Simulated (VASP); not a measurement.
# Al3InN4 (Pmn2_1) in VASP: phonons with PBE

Aim: the phonons of Al3InN4 with PBE.

All numbers are computed with VASP 6.6.1; they aren't measurements. Logs are shortened: lines on timing, memory, paths and dates and some standing lists are left out, and cuts for length are marked.

### 1 Starting point

It takes space group Pmn2_1 (No. 31, orthorhombic). The conventional cell has a = 6.464 Å, b = 5.587 Å, c = 5.224 Å, α = 90.00°, β = 90.00°, γ = 90.00°. Al (site symmetry m) is surrounded by 4 N at 1.89 to 1.93 Å. Around Al (site symmetry 1) lie 4 N at 1.90 to 1.94 Å. In (site symmetry m) has 4 N at 2.15 to 2.21 Å as nearest neighbours. N (site symmetry m) has 3 Al at 1.91 to 1.92 Å and 1 In at 2.16 Å as nearest neighbours. Around N (site symmetry 1) lie 3 Al at 1.89 to 1.91 Å and 1 In at 2.15 Å. N (site symmetry m) has 3 Al at 1.93 to 1.94 Å and 1 In at 2.21 Å as nearest neighbours.

The cell was built by a generator and needn't be a form met in nature.

### 2 Phonons, PBE

File POSCAR:

```
Al3InN4
1.0
    6.4642400000      0.0000000000      0.0000000000
    0.0000000000      5.5874300000      0.0000000000
    0.0000000000      0.0000000000      5.2239400000
Al In N
6 2 8
Direct
    0.0000000000      0.1789870000      0.5000080000
    0.2493830000      0.6624470000      0.4998300000
    0.7506170000      0.6624470000      0.4998300000
    0.5000000000      0.8210130000      0.0000080000
    0.7493830000      0.3375530000      0.9998300000
    0.2506170000      0.3375530000      0.9998300000
    0.5000000000      0.1637770000      0.4972890000
    0.0000000000      0.8362230000      0.9972890000
    0.0000000000      0.2034340000      0.8655040000
    0.2721030000      0.6520880000      0.8640410000
    0.7278970000      0.6520880000      0.8640410000
    0.0000000000      0.8420590000      0.4194130000
    0.5000000000      0.7965660000      0.3655040000
    0.7721030000      0.3479120000      0.3640410000
    0.2278970000      0.3479120000      0.3640410000
    0.5000000000      0.1579410000      0.9194130000
```

File INCAR.step1:

```
SYSTEM = Al3InN4
ALGO = Fast ; EDIFF = 1E-8
EDIFFG = -0.002 ; ENCUT = 520
GGA = PE ; IBRION = 2
ISIF = 3 ; ISMEAR = 0
KPAR = 8 ; LASPH = .True.
LCHARG = .False. ; LREAL = .False.
LWAVE = .False. ; NELM = 80
NSW = 40 ; PREC = Accurate
SIGMA = 0.03
```

File INCAR.step2:

```
SYSTEM = Al3InN4
ALGO = Fast ; EDIFF = 1E-8
ENCUT = 520 ; GGA = PE
IBRION = 6 ; ISIF = 2
ISMEAR = 0 ; KPAR = 8
LASPH = .True. ; LCHARG = .False.
LREAL = .False. ; LWAVE = .False.
NELM = 80 ; NFREE = 2
NSW = 1 ; POTIM = 0.015
PREC = Accurate ; SIGMA = 0.03
```

File KPOINTS:

```
k-points
0
Gamma
  4 4 4
  0 0 0
```

Potentials or basis: VASP PAW PBE potentials, release 64 (Al, In_d, N).

On the command line:

```console
cat potpaw_PBE.64/Al/POTCAR potpaw_PBE.64/In_d/POTCAR potpaw_PBE.64/N/POTCAR > POTCAR
cp INCAR.step1 INCAR
mpirun -np 8 vasp_std > vasp.out
cp CONTCAR POSCAR
cp INCAR.step2 INCAR
mpirun -np 8 vasp_std > vasp.out
```

OUTCAR:

```text
SYSTEM = Al3InN4
   EDIFF = 1E-8
   ENCUT = 520
   GGA = PE
   IBRION = 6
   ISIF = 2
   ISMEAR = 0
   LASPH = .True.
   LREAL = .False.
   NELM = 80
   NFREE = 2
   NSW = 1
   POTIM = 0.015
   PREC = Accurate

 ion  position               nearest neighbor table
   1  0.000  0.179  0.500-  14 1.89  15 1.89   9 1.91  12 1.93   2 3.15   3 3.15   5 3.20   6 3.20
                             5 3.20   6 3.20   8 3.23   7 3.23   7 3.23   8 3.25   3 3.31   2 3.31
   2  0.249  0.662  0.500-  15 1.90  10 1.91  13 1.92  12 1.94   1 3.15   6 3.18   6 3.18   4 3.20
                             4 3.20   8 3.21   3 3.22   7 3.22   8 3.23   7 3.24   3 3.24   1 3.31
   3  0.751  0.662  0.500-  14 1.90  11 1.91  13 1.92  12 1.94   1 3.15   5 3.18   5 3.18   4 3.20
                             4 3.20   8 3.21   2 3.22   7 3.22   8 3.23   7 3.24   2 3.24   1 3.31
   4  0.500  0.821  0.000-  10 1.89  11 1.89  13 1.91  16 1.93   5 3.15   6 3.15   2 3.20   3 3.20
                             2 3.20   3 3.20   7 3.23   8 3.23   8 3.23   7 3.25   5 3.31   6 3.31
   5  0.749  0.338  1.000-  11 1.90  14 1.91   9 1.92  16 1.94   4 3.15   3 3.18   3 3.18   1 3.20
                             1 3.20   7 3.21   6 3.22   8 3.22   7 3.23   8 3.24   6 3.24   4 3.31
   6  0.251  0.338  1.000-  10 1.90  15 1.91   9 1.92  16 1.94   4 3.15   2 3.18   2 3.18   1 3.20
                             1 3.20   7 3.21   5 3.22   8 3.22   7 3.23   8 3.24   5 3.24   4 3.31
   7  0.500  0.164  0.497-  14 2.15  15 2.15  13 2.16  16 2.20   5 3.21   6 3.21   2 3.22   3 3.22
                             4 3.23   6 3.23   5 3.23   1 3.23   1 3.23   3 3.24   2 3.24   4 3.25
   8  0.000  0.836  0.997-  10 2.15  11 2.15   9 2.16  12 2.20   2 3.21   3 3.21   5 3.22   6 3.22
                             1 3.23   3 3.23   2 3.23   4 3.23   4 3.23   6 3.24   5 3.24   1 3.25
   9  0.000  0.204  0.866-   1 1.91   5 1.92   6 1.92   8 2.16
  10  0.272  0.652  0.864-   4 1.89   6 1.90   2 1.91   8 2.15
  11  0.728  0.652  0.864-   4 1.89   5 1.90   3 1.91   8 2.15
  12  0.000  0.842  0.419-   1 1.93   2 1.94   3 1.94   8 2.20
  13  0.500  0.796  0.366-   4 1.91   3 1.92   2 1.92   7 2.16
  14  0.772  0.348  0.364-   1 1.89   3 1.90   5 1.91   7 2.15
  15  0.228  0.348  0.364-   1 1.89   2 1.90   6 1.91   7 2.15
  16  0.500  0.158  0.919-   4 1.93   5 1.94   6 1.94   7 2.20

  LATTYP: Found a simple orthorhombic cell.
 ALAT       =     5.2231612347
 B/A-ratio  =     1.0697953961
 C/A-ratio  =     1.2376337358

  Lattice vectors:

 A1 = (   0.0000000000,   0.0000000000,  -5.2231612347)
 A2 = (   0.0000000000,   5.5877138421,   0.0000000000)
 A3 = (   6.4643605517,   0.0000000000,   0.0000000000)

Analysis of symmetry for initial positions (statically):
=====================================================================
 Subroutine PRICEL returns:
 Original cell was already a primitive cell.

 Routine SETGRP: Setting up the symmetry group for a
 simple orthorhombic supercell.

 Subroutine GETGRP returns: Found  4 space group operations
 (whereof  2 operations were pure point group operations)
 out of a pool of  8 trial point group operations.

The static configuration has the point symmetry C_1h.
 The point group associated with its full space group is C_2v.

Analysis of symmetry for dynamics (positions and initial velocities):
=====================================================================
 Subroutine PRICEL returns:
 Original cell was already a primitive cell.

 Routine SETGRP: Setting up the symmetry group for a
 simple orthorhombic supercell.

 Subroutine GETGRP returns: Found  4 space group operations
 (whereof  2 operations were pure point group operations)
 out of a pool of  8 trial point group operations.

The dynamic configuration has the point symmetry C_1h.
 The point group associated with its full space group is C_2v.

 Subroutine INISYM returns: Found  4 space group operations
 (whereof  2 operations are pure point group operations),
 and found     1 'primitive' translations
[... 145 lines left out ...]
  Fermi-wavevector in a.u.,A,eV,Ry     =   1.250077  2.362304 21.261733  1.562693
  Thomas-Fermi vector in A             =   2.384088
   LORBIT       =      0    0 simple, 1 ext, 2 COOP (PROOUT), +10 PAW based schemes
   GGA     = PE    functional components
   LHFCALC =     F    Hartree Fock is set to
   AEXX    =    0.0000 exact exchange contribution
   IVDW    =     0    specifies the selected vdW correction
   LEPSILON=     F    determine dielectric tensor
   LRPA    =     F    only Hartree local field effects (RPA)
 finite differences with symmetry
 non-spin polarized calculation
 RMM-DIIS sequential band-by-band and
 Gauss-broadening in eV      SIGMA  =   0.03
  energy-cutoff  :      520.00
  volume of cell :      188.67
 maximum number of plane-waves:      5132
   NGX = 25   NGY = 21   NGZ = 19

--------------------------------------- Ionic step        1  -------------------------------------------

 number of electron      83.9999995 magnetization

 Free energy of the ion-electron system (eV)
  ---------------------------------------------------
  ext. energy  EPLUGINS =         0.00000000
  ---------------------------------------------------
  free energy    TOTEN  =      -110.36122550 eV

  energy without entropy =     -110.36122550  energy(sigma->0) =     -110.36122550

------------------------ aborting loop because EDIFF is reached ----------------------------------------

  FORCE on cell =-STRESS in cart. coord.  units (eV):
  Direction    XX          YY          ZZ          XY          YZ          ZX
  --------------------------------------------------------------------------------------
  -------------------------------------------------------------------------------------
  Total       -0.0044400      0.0039142      0.0029096      0.0000000      0.0000000      0.0000000
  in kB       -0.0377053      0.0332397      0.0247085      0.0000000      0.0000000      0.0000000
  external PRESSURE =       0.0067476 kB  Pullay stress =       0.0000000 kB
[... 131 lines left out ...]
  FREE ENERGIE OF THE ION-ELECTRON SYSTEM (eV)
  ---------------------------------------------------
  free  energy   TOTEN  =      -110.3589278387 eV

  energy  without entropy=     -110.3589278387  energy(sigma->0) =     -110.35892784

[... ionic steps 4 to 34 ...]

--------------------------------------- Ionic step       35  -------------------------------------------

 number of electron      83.9999996 magnetization

------------------------ aborting loop because EDIFF is reached ----------------------------------------
[... 95 lines left out ...]
--------------------------------------- Ionic step       37  -------------------------------------------

 number of electron      83.9999995 magnetization

 Free energy of the ion-electron system (eV)
  ---------------------------------------------------
  ext. energy  EPLUGINS =         0.00000000
  ---------------------------------------------------
  free energy    TOTEN  =      -110.35974179 eV

  energy without entropy =     -110.35974179  energy(sigma->0) =     -110.35974179

 E-fermi :   6.1958     XC(G=0): -10.8476

 val. band max:        6.0468551322   @ k =   0.0000   0.0000   0.0000
 cond. band min:       8.5668797358   @ k =   0.0000   0.0000   0.0000
 fundamental gap:      2.5200246036
 Fermi energy:         6.1957830620

 k-point     1 :       0.0000    0.0000    0.0000
  band No.  band energies     occupation
      1      -8.7196      2.00000
      2      -7.8784      2.00000
      3      -7.7984      2.00000
      4      -7.7790      2.00000
      5      -7.5334      2.00000
      6      -7.5102      2.00000
[... 1285 lines left out ...]
     50      12.7180      0.00000
     51      13.6954      0.00000

 [... further k-points ...]

------------------------ aborting loop because EDIFF is reached ----------------------------------------

  FORCE on cell =-STRESS in cart. coord.  units (eV):
  Direction    XX          YY          ZZ          XY          YZ          ZX
  --------------------------------------------------------------------------------------
  -------------------------------------------------------------------------------------
  Total       -0.0395905     -0.0349387      0.1263266      0.0000000      0.0012296      0.0000000
  in kB       -0.3362082     -0.2967048      1.0727835      0.0000000      0.0104423      0.0000000
  external PRESSURE =       0.1466235 kB  Pullay stress =       0.0000000 kB
[... 31 lines left out ...]
  FREE ENERGIE OF THE ION-ELECTRON SYSTEM (eV)
  ---------------------------------------------------
  free  energy   TOTEN  =      -110.3597417932 eV

  energy  without entropy=     -110.3597417932  energy(sigma->0) =     -110.35974179

 INTERNAL STRAIN TENSORS FROM DISPLACED ATOMS
 ============================================

 INTERNAL STRAIN TENSOR FOR ION    1 for displacements in x,y,z  (eV/Angst):
          X           Y           Z          XY          YZ          ZX
  --------------------------------------------------------------------------------
  x     0.00000     0.00000     0.00000     7.79686     0.00000    -5.26545
  y     8.74114    -4.70860    -0.23784     0.00000    -4.49030     0.00000
  z    -6.25416    -3.63232     9.59396     0.00000     1.41446     0.00000
[... 8 lines left out ...]
 INTERNAL STRAIN TENSOR FOR ION   16 for displacements in x,y,z  (eV/Angst):
          X           Y           Z          XY          YZ          ZX
  --------------------------------------------------------------------------------
  x     0.00000     0.00000     0.00000     8.63518     0.00000     2.21024
  y     8.56003    -8.08109     0.21637     0.00000     2.60267     0.00000
  z     2.37763     2.62287    -7.79642     0.00000     0.07541     0.00000

 Eigenvectors and eigenvalues of the dynamical matrix
   1 f  =   22.016644 THz   138.334656 2PiTHz  734.396206 cm-1    91.053484 meV
   2 f  =   20.992602 THz   131.900411 2PiTHz  700.237843 cm-1    86.818388 meV
   3 f  =   20.702885 THz   130.080066 2PiTHz  690.573926 cm-1    85.620216 meV
   4 f  =   20.690850 THz   130.004446 2PiTHz  690.172475 cm-1    85.570442 meV
   5 f  =   20.570432 THz   129.247838 2PiTHz  686.155764 cm-1    85.072434 meV
   6 f  =   20.151154 THz   126.613438 2PiTHz  672.170161 cm-1    83.338441 meV
[... 37 lines left out ...]
  44 f  =    3.885913 THz    24.415911 2PiTHz  129.620103 cm-1    16.070837 meV
  45 f  =    3.645701 THz    22.906617 2PiTHz  121.607505 cm-1    15.077402 meV
  46 f/i=    0.003447 THz     0.021655 2PiTHz    0.114965 cm-1     0.014254 meV
  47 f/i=    0.004067 THz     0.025557 2PiTHz    0.135676 cm-1     0.016822 meV
  48 f/i=    0.004551 THz     0.028597 2PiTHz    0.151819 cm-1     0.018823 meV

 ELASTIC MODULI CONTR FROM IONIC RELAXATION (kBar)
 Direction    XX          YY          ZZ          XY          YZ          ZX
 --------------------------------------------------------------------------------
 XX        -615.9259    266.8266    324.9059      0.0000     -0.0000     -0.0000
 YY         266.8266   -647.7039    327.5395     -0.0000      0.0000      0.0000
 ZZ         324.9059    327.5395   -633.0943      0.0000     -0.0000     -0.0000
 XY           0.0000     -0.0000      0.0000   -467.5544      0.0000     -0.0000
 YZ           0.0000      0.0000     -0.0000      0.0000   -164.2053     -0.0000
 ZX          -0.0000      0.0000     -0.0000     -0.0000     -0.0000   -165.0609
 --------------------------------------------------------------------------------
```

It took 21 min on 8 MPI ranks of AMD EPYC 9R45 (Zen 5), shared host; peak memory 0.67 GiB.

What came out:

```yaml
Highest_phonon_frequency_at_Γ_LO-TO_splitting_left_out: 734 cm⁻¹
```

Phonon frequencies in cm⁻¹ (negative: imaginary):
```
              q point                                                                                                                                                                                frequencies
(0.000, 0.000, 0.000)  0 0 0 122 130 134 202 207 215 221 258 281 287 300 347 376 380 384 397 428 443 444 452 475 521 527 531 559 560 568 570 581 586 617 624 626 630 647 652 657 658 668 672 686 690 691 700 734
```
